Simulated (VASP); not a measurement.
All values below come from PBE0 hybrid, VASP's PBE PAW potentials (set 64) (plane waves; VASP).

VASP ran on this input.

**KPOINTS**
```
kpoints
0
G
 6 6 6
```

**INCAR**
```
AEXX  =  0.25
ALGO  =  Normal
EDIFF  =  1E-6
ENCUT  =  520
GGA  =  PE
HFRCUT  =  -1
ISIF  =  2
ISMEAR  =  0
ISYM  =  3
LASPH  =  T
LCHARG  =  F
LHFCALC  =  T
LMAXMIX  =  4
LREAL  =  F
LWAVE  =  F
NELM  =  60
PREC  =  Accurate
PRECFOCK  =  Fast
SIGMA  =  0.05
SYSTEM  =  TlCl
```

**POSCAR**
```
TlCl
1.0
  3.8153766232   0.0000000000   0.0000000000
  0.0000000000   3.8153766232   0.0000000000
  0.0000000000   0.0000000000   3.8153766232
Tl Cl
1 1
Direct
  0.0000000000   0.0000000000   0.0000000000
  0.5000000000   0.5000000000   0.5000000000
```

POTCAR, in this order: Tl_d Cl (PBE.64 set). Program: vasp_std. Read from the step before: WAVECAR.

The resulting files:

File OSZICAR:
```
       N       E                     dE             d eps       ncg     rms          rms(c)
DAV:   1    -0.780404603961E+01   -0.78040E+01   -0.33818E-01   568   0.501E+00    0.842E-01
DAV:   2    -0.780919389563E+01   -0.51479E-02   -0.35537E-02   566   0.104E+00    0.457E-01
DAV:   3    -0.780799170518E+01    0.12022E-02   -0.26058E-03   682   0.420E-01    0.241E-01
DAV:   4    -0.780777980957E+01    0.21190E-03   -0.66677E-04   566   0.199E-01    0.147E-01
DAV:   5    -0.780774237039E+01    0.37439E-04   -0.93946E-05   616   0.759E-02    0.903E-02
DAV:   6    -0.780772049842E+01    0.21872E-04   -0.11446E-05   644   0.314E-02    0.500E-02
DAV:   7    -0.780771245070E+01    0.80477E-05   -0.56204E-06   614   0.195E-02    0.261E-02
DAV:   8    -0.780771005101E+01    0.23997E-05   -0.18300E-06   548   0.112E-02    0.140E-02
DAV:   9    -0.780770937713E+01    0.67389E-06   -0.56052E-07   292   0.672E-03
   1 F= -.78077094E+01 E0= -.78077094E+01  d E =-.663112E-14
```

### OUTCAR
```
------------------------ aborting loop because EDIFF is reached ----------------------------------------
  FORCE on cell =-STRESS in cart. coord.  units (eV):
  Direction    XX          YY          ZZ          XY          YZ          ZX
  --------------------------------------------------------------------------------------
  Total        0.4127771      0.4127771      0.4127771      0.0000000      0.0000000      0.0000000
  in kB       11.9073190     11.9073190     11.9073190      0.0000000      0.0000000      0.0000000
  external PRESSURE =      11.9073190 kB  Pullay stress =       0.0000000 kB
  volume of cell :       55.54
      direct lattice vectors                 reciprocal lattice vectors
     3.815376623  0.000000000  0.000000000     0.262097323  0.000000000  0.000000000
     0.000000000  3.815376623  0.000000000     0.000000000  0.262097323  0.000000000
     0.000000000  0.000000000  3.815376623     0.000000000  0.000000000  0.262097323
  FREE ENERGIE OF THE ION-ELECTRON SYSTEM (eV)
  ---------------------------------------------------
  free  energy   TOTEN  =        -7.8077093771 eV

  energy  without entropy=       -7.8077093771  energy(sigma->0) =       -7.80770938

  exchange ACFDT corr.  =         0.00000000  see jH, gK, PRB 81, 115126
```
(Selected blocks of OUTCAR.)

The compound is TlCl in the CsCl type structure. This cell is one point of a volume scan, at 0.94 of the reference volume. The cell's shape comes from a PBE relaxation.
